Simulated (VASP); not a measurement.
# TiCl2 (Fm-3m) in VASP: notebook, part 3 of 4

VASP 6.6.1. Earlier steps stand in the parts before.

## (4) Single point, r2SCAN+U, collinear spin, typed start

This run uses another cell than the first one, of 20.35 Å³/atom, 1.150 times its volume.

Contents of POSCAR:

```
TiCl2
1.0
    0.0000000000      3.1254664196      3.1254664196
    3.1254664196      0.0000000000      3.1254664196
    3.1254664196      3.1254664196      0.0000000000
Ti Cl
1 2
Direct
    0.0000000000      0.0000000000      0.0000000000
    0.2500000000      0.2500000000      0.2500000000
    0.7500000000      0.7500000000      0.7500000000
```

Contents of INCAR.step1:

```
PREC     = Accurate       # precision mode
ENCUT    = 520            # plane-wave cutoff, eV
ISMEAR   = 0              # smearing method
SIGMA    = 0.02           # smearing width, eV
LREAL    = F              # projectors in reciprocal space
LASPH    = T              # aspherical terms in the spheres
NELM     = 150            # most SCF steps
ISPIN    = 2              # spin polarisation
MAGMOM   = 1 0 0          # initial moments
LMAXMIX  = 4              # l up to which the mixer works
LDAU     = T              # DFT+U
LDAUTYPE = 2            
LDAUL    = 2 -1           # shell
LDAUU    = 4 0            # U, eV
LDAUJ    = 0 0          
NBANDS   = 24             # bands
GGA      = PE             # functional
ALGO     = Normal         # electronic algorithm
EDIFF    = 1E-4           # SCF threshold, eV
LWAVE    = T              # write WAVECAR
LCHARG   = F              # write CHGCAR
```

Contents of INCAR.step2:

```
PREC     = Accurate       # precision mode
ENCUT    = 520            # plane-wave cutoff, eV
EDIFF    = 1E-7           # SCF threshold, eV
ISMEAR   = 0              # smearing method
SIGMA    = 0.02           # smearing width, eV
LREAL    = F              # projectors in reciprocal space
LASPH    = T              # aspherical terms in the spheres
NELM     = 150            # most SCF steps
ALGO     = Normal         # electronic algorithm
ISIF     = 2              # what is computed and relaxed
LWAVE    = F              # write WAVECAR
LCHARG   = F              # write CHGCAR
ISPIN    = 2              # spin polarisation
MAGMOM   = 1 0 0          # initial moments
LORBIT   = 11             # projections on sites
LMAXMIX  = 4              # l up to which the mixer works
LDAU     = T              # DFT+U
LDAUTYPE = 2            
LDAUL    = 2 -1           # shell
LDAUU    = 4 0            # U, eV
LDAUJ    = 0 0          
LDAUPRINT= 1            
METAGGA  = R2SCAN         # meta-GGA
LMIXTAU  = T            
NBANDS   = 24             # bands
ISTART   = 1
```

Contents of KPOINTS:

```
Automatic mesh
0
Gamma
  6 6 6
```

Potentials or basis: VASP PAW PBE potentials, release 64 (Ti_sv, Cl).

Started as:

```
cat potpaw_PBE.64/Ti_sv/POTCAR potpaw_PBE.64/Cl/POTCAR > POTCAR
cp INCAR.step1 INCAR
mpirun -np 1 vasp_std > vasp.out
cp INCAR.step2 INCAR
mpirun -np 1 vasp_std > vasp.out
```

OUTCAR:

```text
PREC = Accurate
   ENCUT = 520
   EDIFF = 1E-7
   ISMEAR = 0
   LREAL = F
   LASPH = T
   NELM = 150
   ISIF = 2
   ISPIN = 2
   LORBIT = 11
   METAGGA = R2SCAN
   ISTART = 1

 ion  position               nearest neighbor table
   1  0.000  0.000  0.000-   3 2.71   3 2.71   3 2.71   2 2.71   2 2.71   2 2.71   3 2.71   2 2.71

   2  0.250  0.250  0.250-   1 2.71   1 2.71   1 2.71   1 2.71
   3  0.750  0.750  0.750-   1 2.71   1 2.71   1 2.71   1 2.71

  LATTYP: Found a face centered cubic cell.
 ALAT       =     6.2509328392

  Lattice vectors:

 A1 = (   0.0000000000,   3.1254664196,   3.1254664196)
 A2 = (   3.1254664196,   0.0000000000,   3.1254664196)
 A3 = (   3.1254664196,   3.1254664196,   0.0000000000)

Analysis of symmetry for initial positions (statically):
=====================================================================
 Subroutine PRICEL returns:
 Original cell was already a primitive cell.

 Routine SETGRP: Setting up the symmetry group for a
 face centered cubic supercell.

 Subroutine GETGRP returns: Found 48 space group operations
 (whereof 48 operations were pure point group operations)
 out of a pool of 48 trial point group operations.

The static configuration has the point symmetry O_h .

Analysis of symmetry for dynamics (positions and initial velocities):
=====================================================================
 Subroutine PRICEL returns:
 Original cell was already a primitive cell.

 Routine SETGRP: Setting up the symmetry group for a
 face centered cubic supercell.

 Subroutine GETGRP returns: Found 48 space group operations
 (whereof 48 operations were pure point group operations)
 out of a pool of 48 trial point group operations.

The dynamic configuration has the point symmetry O_h .

Analysis of structural, dynamic, and magnetic symmetry:
=====================================================================
 Subroutine PRICEL returns:
 Original cell was already a primitive cell.

 Routine SETGRP: Setting up the symmetry group for a
 face centered cubic supercell.

 Subroutine GETGRP returns: Found 48 space group operations
 (whereof 48 operations were pure point group operations)
 out of a pool of 48 trial point group operations.

The overall configuration has the point symmetry O_h .

 Subroutine INISYM returns: Found 48 space group operations
 (whereof 48 operations are pure point group operations),
 and found     1 'primitive' translations

----------------------------------------------------------------------------------------

                                     Primitive cell

  volume of cell :      61.0625

  direct lattice vectors                    reciprocal lattice vectors
     0.000000000  3.125466420  3.125466420    -0.159976123  0.159976123  0.159976123
     3.125466420  0.000000000  3.125466420     0.159976123 -0.159976123  0.159976123
[... 126 lines left out ...]

  0.0452  0.0000  0.0000 -0.0000 -0.0000
  0.0000  0.0452 -0.0000  0.0000 -0.0000
  0.0000 -0.0000  0.8501 -0.0000  0.0000
 -0.0000  0.0000 -0.0000  0.0452 -0.0000
 -0.0000 -0.0000  0.0000 -0.0000  0.8501

spin component  2

  0.0352  0.0000 -0.0000 -0.0000 -0.0000
  0.0000  0.0352  0.0000  0.0000  0.0000
 -0.0000  0.0000  0.0050  0.0000  0.0000
 -0.0000  0.0000  0.0000  0.0352  0.0000
 -0.0000  0.0000  0.0000  0.0000  0.0050

 occupancies and eigenvectors

  o =  0.0050  v =  0.0000  0.0000  0.0000  0.0000  0.0000  0.0000  0.0000 -0.0653  0.0000  0.9979      0.0000  0.0000  0.0000  0.0000  0.0000  0.0000  0.0000  0.0000  0.0000  0.0000
  o =  0.0050  v =  0.0000  0.0000  0.0000  0.0000  0.0000  0.0000  0.0000 -0.9979 -0.0000 -0.0653      0.0000  0.0000  0.0000  0.0000  0.0000  0.0000  0.0000  0.0000  0.0000  0.0000
  o =  0.0352  v =  0.0000  0.0000  0.0000  0.0000  0.0000  1.0000  0.0000  0.0000  0.0000  0.0000      0.0000  0.0000  0.0000  0.0000  0.0000  0.0000  0.0000  0.0000  0.0000  0.0000
  o =  0.0352  v =  0.0000  0.0000  0.0000  0.0000  0.0000  0.0000 -0.9999 -0.0000 -0.0112  0.0000      0.0000  0.0000  0.0000  0.0000  0.0000  0.0000  0.0000  0.0000  0.0000  0.0000
  o =  0.0352  v =  0.0000  0.0000  0.0000  0.0000  0.0000  0.0000  0.0112 -0.0000 -0.9999  0.0000      0.0000  0.0000  0.0000  0.0000  0.0000  0.0000  0.0000  0.0000  0.0000  0.0000
  o =  0.0452  v =  1.0000  0.0000  0.0000  0.0000  0.0000  0.0000  0.0000  0.0000  0.0000  0.0000      0.0000  0.0000  0.0000  0.0000  0.0000  0.0000  0.0000  0.0000  0.0000  0.0000
  o =  0.0452  v =  0.0000  0.9242 -0.0000 -0.3818 -0.0000  0.0000  0.0000  0.0000  0.0000  0.0000      0.0000  0.0000  0.0000  0.0000  0.0000  0.0000  0.0000  0.0000  0.0000  0.0000
  o =  0.0452  v =  0.0000  0.3818 -0.0000  0.9242  0.0000  0.0000  0.0000  0.0000  0.0000  0.0000      0.0000  0.0000  0.0000  0.0000  0.0000  0.0000  0.0000  0.0000  0.0000  0.0000
  o =  0.8501  v =  0.0000  0.0000  0.9986 -0.0000  0.0537  0.0000  0.0000  0.0000  0.0000  0.0000      0.0000  0.0000  0.0000  0.0000  0.0000  0.0000  0.0000  0.0000  0.0000  0.0000
  o =  0.8501  v =  0.0000 -0.0000 -0.0537  0.0000  0.9986  0.0000  0.0000  0.0000  0.0000  0.0000      0.0000  0.0000  0.0000  0.0000  0.0000  0.0000  0.0000  0.0000  0.0000  0.0000

 number of electron      26.0000000 magnetization       2.0000000

 Free energy of the ion-electron system (eV)
  ---------------------------------------------------
  ext. energy  EPLUGINS =         0.00000000
  ---------------------------------------------------
  free energy    TOTEN  =       -28.73234117 eV

  energy without entropy =      -28.73234117  energy(sigma->0) =      -28.73234117

 E-fermi :   4.3210     XC(G=0): -10.2036

 val. band max:        4.2216850583   @ k =  -0.3333   0.1667   0.0000
 cond. band min:       8.1666046689   @ k =   0.5000   0.5000   0.0000
 fundamental gap:      3.9449196106
 Fermi energy:         4.3209540751

 spin component 1

 k-point     1 :       0.0000    0.0000    0.0000
  band No.  band energies     occupation
      1     -54.1322      1.00000
      2     -29.4709      1.00000
      3     -29.4708      1.00000
      4     -29.4705      1.00000
      5     -12.4400      1.00000
      6     -10.3722      1.00000
[... 421 lines left out ...]
     23      16.8274      0.00000
     24      17.2449      0.00000
 Fermi energy:         4.3209540751

 spin component 2

 k-point     1 :       0.0000    0.0000    0.0000
  band No.  band energies     occupation
      1     -52.2310      1.00000
      2     -27.4891      1.00000
      3     -27.4890      1.00000
      4     -27.4887      1.00000
      5     -12.4332      1.00000
      6     -10.3893      1.00000
[... 421 lines left out ...]
     23      17.3807      0.00000
     24      17.7002      0.00000

------------------------ aborting loop because EDIFF is reached ----------------------------------------

  FORCE on cell =-STRESS in cart. coord.  units (eV):
  Direction    XX          YY          ZZ          XY          YZ          ZX
  --------------------------------------------------------------------------------------
  -------------------------------------------------------------------------------------
  Total        1.7154133      1.7154133      1.7154133     -0.0000000     -0.0000000      0.0000000
  in kB       45.0095690     45.0095690     45.0095690     -0.0000000     -0.0000000      0.0000000
  external PRESSURE =      45.0095690 kB  Pullay stress =       0.0000000 kB

 VOLUME and BASIS-vectors are now :
 -----------------------------------------------------------------------------
  energy-cutoff  :      520.00
  volume of cell :       61.06
      direct lattice vectors                 reciprocal lattice vectors
     0.000000000  3.125466420  3.125466420    -0.159976123  0.159976123  0.159976123
     3.125466420  0.000000000  3.125466420     0.159976123 -0.159976123  0.159976123
     3.125466420  3.125466420  0.000000000     0.159976123  0.159976123 -0.159976123

 POSITION                                       TOTAL-FORCE (eV/Angst)
 -----------------------------------------------------------------------------------
      0.00000      0.00000      0.00000        -0.000000     -0.000000     -0.000000
      1.56273      1.56273      1.56273         0.000000     -0.000000     -0.000000
      4.68820      4.68820      4.68820        -0.000000      0.000000      0.000000
 -----------------------------------------------------------------------------------
    total drift:                               -0.000000      0.000000      0.000000

  FREE ENERGIE OF THE ION-ELECTRON SYSTEM (eV)
  ---------------------------------------------------
  free  energy   TOTEN  =       -28.7323411729 eV

  energy  without entropy=      -28.7323411729  energy(sigma->0) =      -28.73234117

 total charge

# of ion       s       p       d       tot
------------------------------------------
    1        2.081   6.024   1.936  10.042
    2        1.606   3.632   0.000   5.239
    3        1.606   3.632   0.000   5.239
--------------------------------------------------
tot          5.294  13.289   1.936  20.519

 magnetization (x)

# of ion       s       p       d       tot
------------------------------------------
    1        0.017   0.011   1.711   1.739
    2       -0.000  -0.017   0.000  -0.017
    3       -0.000  -0.017   0.000  -0.017
--------------------------------------------------
tot          0.017  -0.023   1.711   1.705
```

Wall time 95 s (1 thread of Intel Xeon 6975P-C (Granite Rapids), shared host); peak memory 0.26 GiB.

Results:

- Free energy: -28.7323 eV
- Pressure: 4.5 GPa
- Band gap on the k mesh: 3.94 eV, indirect (least direct gap 4.07 eV)
- Net moment: 2.00 μB per cell
- Site moments: Ti +1.74; Cl -0.02 μB
- Valence electrons inside the program's atomic spheres: Ti 10.04; Cl 5.24

Levels at points of the mesh, in eV from the valence-band top:
Spin up:
```tsv
k point	band 11	band 12	band 13	band 14	band 15	band 16	band 17	band 18
(0.00, 0.00, 0.00)	-1.94	-1.94	-0.45	-0.45	4.48	5.81	5.81	5.81
(0.50, 0.00, 0.00)	-3.37	-3.37	-0.02	-0.01	4.59	5.22	5.22	7.43
(0.50, 0.50, 0.00)	-1.83	-1.09	-0.24	-0.13	4.57	4.92	4.92	5.48
```
Spin down:
| k point | band 10 | band 11 | band 12 | band 13 | band 14 | band 15 |
| --- | --- | --- | --- | --- | --- | --- |
| (0.00, 0.00, 0.00) | -1.93 | -1.93 | -1.93 | 5.00 | 5.00 | 5.24 |
| (0.50, 0.00, 0.00) | -3.59 | -3.34 | -3.34 | 5.33 | 5.33 | 5.55 |
| (0.50, 0.50, 0.00) | -1.78 | -1.78 | -1.10 | 3.94 | 5.49 | 5.81 |

Eigenvalues of the final occupation matrices:
| site | spin | trace | eigenvalues |
| --- | --- | --- | --- |
| site 1 d | 1 | 1.84 | 0.05 0.05 0.05 0.85 0.85 |
| site 1 d | 2 | 0.12 | 0.01 0.01 0.04 0.04 0.04 |

Caveat: the PAW data sets were made with another functional, which shifts forces and pressure a little. A k mesh can miss the band edges.

(Part 3 of 4 ends here.)
